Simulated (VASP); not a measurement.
All values below come from LDA (Ceperley-Alder, Perdew-Zunger), VASP's LDA PAW potentials (set 64) (plane waves; VASP).

A VASP calculation is set up with these files.

File KPOINTS:
```
Automatic mesh
0
Gamma
12 12 12
0 0 0
```

### INCAR
```
! general
SYSTEM =SnTe
PREC   =Accurate
ENCUT  =500
LREAL  =.FALSE.
LASPH  =.TRUE.

! electronic loop
EDIFF  =1E-6
NELM   =100
ALGO   =Normal
LMAXMIX=4

! smearing
ISMEAR =1
SIGMA  =0.1

! ions
IBRION =2
NSW    =40
ISIF   =3
EDIFFG =-0.02
PSTRESS=450

! output
LWAVE  =.FALSE.
LCHARG =.FALSE.
```

**POSCAR**
```
SnTe
1
    0.0000000000     2.7436079973     2.7436079973
    2.7436079973    -0.0000000000     2.7436079973
    2.7436079973     2.7436079973    -0.0000000000
Sn Te
1 1
Direct
  0.0000000000   0.0000000000   0.0000000000
  0.5000000000   0.5000000000   0.5000000000
```

POTCAR, in this order: Sn_d Te (LDA.64 set). Program: vasp_std.

Output

File OSZICAR:
```
       N       E                     dE             d eps       ncg     rms          rms(c)
DAV:   1     0.129667010727E+03    0.12967E+03   -0.98989E+03  2060   0.188E+03
DAV:   2     0.292948934166E+01   -0.12674E+03   -0.12434E+03  2166   0.411E+02
DAV:   3    -0.675909836897E+01   -0.96886E+01   -0.96085E+01  2622   0.967E+01
DAV:   4    -0.697759883377E+01   -0.21850E+00   -0.21716E+00  2380   0.159E+01
DAV:   5    -0.698611708720E+01   -0.85183E-02   -0.85180E-02  2890   0.297E+00    0.113E+01
DAV:   6    -0.692866703959E+01    0.57450E-01   -0.18085E-02  2484   0.125E+00    0.693E+00
DAV:   7    -0.689966587122E+01    0.29001E-01   -0.25387E-02  2456   0.129E+00    0.168E-01
DAV:   8    -0.689938940259E+01    0.27647E-03   -0.17649E-03  2516   0.440E-01    0.793E-02
DAV:   9    -0.689939324898E+01   -0.38464E-05   -0.10789E-04  2526   0.760E-02    0.422E-02
DAV:  10    -0.689939241812E+01    0.83086E-06   -0.45354E-06  2564   0.230E-02
   1 F= 0.47016792E+01 E0= 0.47016169E+01  d E =0.470168E+01
       N       E                     dE             d eps       ncg     rms          rms(c)
DAV:   1    -0.683202077347E+01    0.67372E-01   -0.14248E-01  2622   0.760E+00    0.540E-01
DAV:   2    -0.682676733600E+01    0.52534E-02   -0.92059E-03  2532   0.216E+00    0.204E-01
DAV:   3    -0.682548324956E+01    0.12841E-02   -0.29308E-03  2550   0.110E+00    0.390E-02
DAV:   4    -0.682542717867E+01    0.56071E-04   -0.17066E-04  2696   0.124E-01    0.355E-02
DAV:   5    -0.682541288327E+01    0.14295E-04   -0.69322E-06  3008   0.307E-02    0.164E-02
DAV:   6    -0.682541172918E+01    0.11541E-05   -0.11615E-06  1308   0.156E-02    0.204E-03
DAV:   7    -0.682541170040E+01    0.28781E-07   -0.17564E-07  1158   0.512E-03
   2 F= 0.47024100E+01 E0= 0.47023277E+01  d E =0.730778E-03
       N       E                     dE             d eps       ncg     rms          rms(c)
DAV:   1    -0.688860234167E+01   -0.63191E-01   -0.90953E-02  2610   0.615E+00    0.427E-01
DAV:   2    -0.688529767423E+01    0.33047E-02   -0.57610E-03  2532   0.169E+00    0.162E-01
DAV:   3    -0.688448078917E+01    0.81689E-03   -0.18954E-03  2538   0.881E-01    0.298E-02
DAV:   4    -0.688444667824E+01    0.34111E-04   -0.10711E-04  2596   0.976E-02    0.295E-02
DAV:   5    -0.688443743734E+01    0.92409E-05   -0.43305E-06  2762   0.243E-02    0.138E-02
DAV:   6    -0.688443659308E+01    0.84426E-06   -0.96269E-07  1134   0.145E-02
   3 F= 0.47016361E+01 E0= 0.47015697E+01  d E =-.430962E-04
```

OUTCAR:
```
------------------------ aborting loop because EDIFF is reached ----------------------------------------
  FORCE on cell =-STRESS in cart. coord.  units (eV):
  Direction    XX          YY          ZZ          XY          YZ          ZX
  --------------------------------------------------------------------------------------
  Total       11.5896241     11.5896241     11.5896241      0.0000000      0.0000000     -0.0000000
  in kB      450.1379377    450.1379377    450.1379377      0.0000000      0.0000000     -0.0000000
  external PRESSURE =       0.1379377 kB  Pullay stress =     450.0000000 kB
  volume of cell :       41.25
      direct lattice vectors                 reciprocal lattice vectors
     0.000000000  2.742425092  2.742425092    -0.182320386  0.182320386  0.182320386
     2.742425092  0.000000000  2.742425092     0.182320386 -0.182320386  0.182320386
     2.742425092  2.742425092  0.000000000     0.182320386  0.182320386 -0.182320386
 POSITION                                       TOTAL-FORCE (eV/Angst)
 -----------------------------------------------------------------------------------
      0.00000      0.00000      0.00000        -0.000000      0.000000     -0.000000
      2.74243      2.74243      2.74243         0.000000     -0.000000      0.000000
 -----------------------------------------------------------------------------------
    total drift:                               -0.000000      0.000000      0.000000
  FREE ENERGIE OF THE ION-ELECTRON SYSTEM (eV)
  ---------------------------------------------------
  free  energy   TOTEN  =        -6.8844365931 eV

  energy  without entropy=       -6.8846358821  energy(sigma->0) =       -6.88450302
  enthalpy is  TOTEN    =         4.7016360901 eV   P V=       11.5860726831

 reached required accuracy - stopping structural energy minimisation
```
(Selected blocks of OUTCAR.)

### CONTCAR
```
SnTe
   1.00000000000000
     0.0000000000000000    2.7424250919891584    2.7424250919891584
     2.7424250919891584    0.0000000000000000    2.7424250919891584
     2.7424250919891584    2.7424250919891584    0.0000000000000000
  Sn              Te
     1     1
Direct
     0.0000000000000000    0.0000000000000000    0.0000000000000000
     0.5000000000000000    0.5000000000000000    0.5000000000000000
```

The compound is SnTe in the rock salt structure, which at ambient pressure distorts at low temperature. This run relaxes it under an external pressure of 45 GPa, where the cell is hypothetical: real SnTe leaves the rock salt structure at much lower pressure and ends up in the CsCl type. Symmetry was kept, so distortions that lower it aren't found.
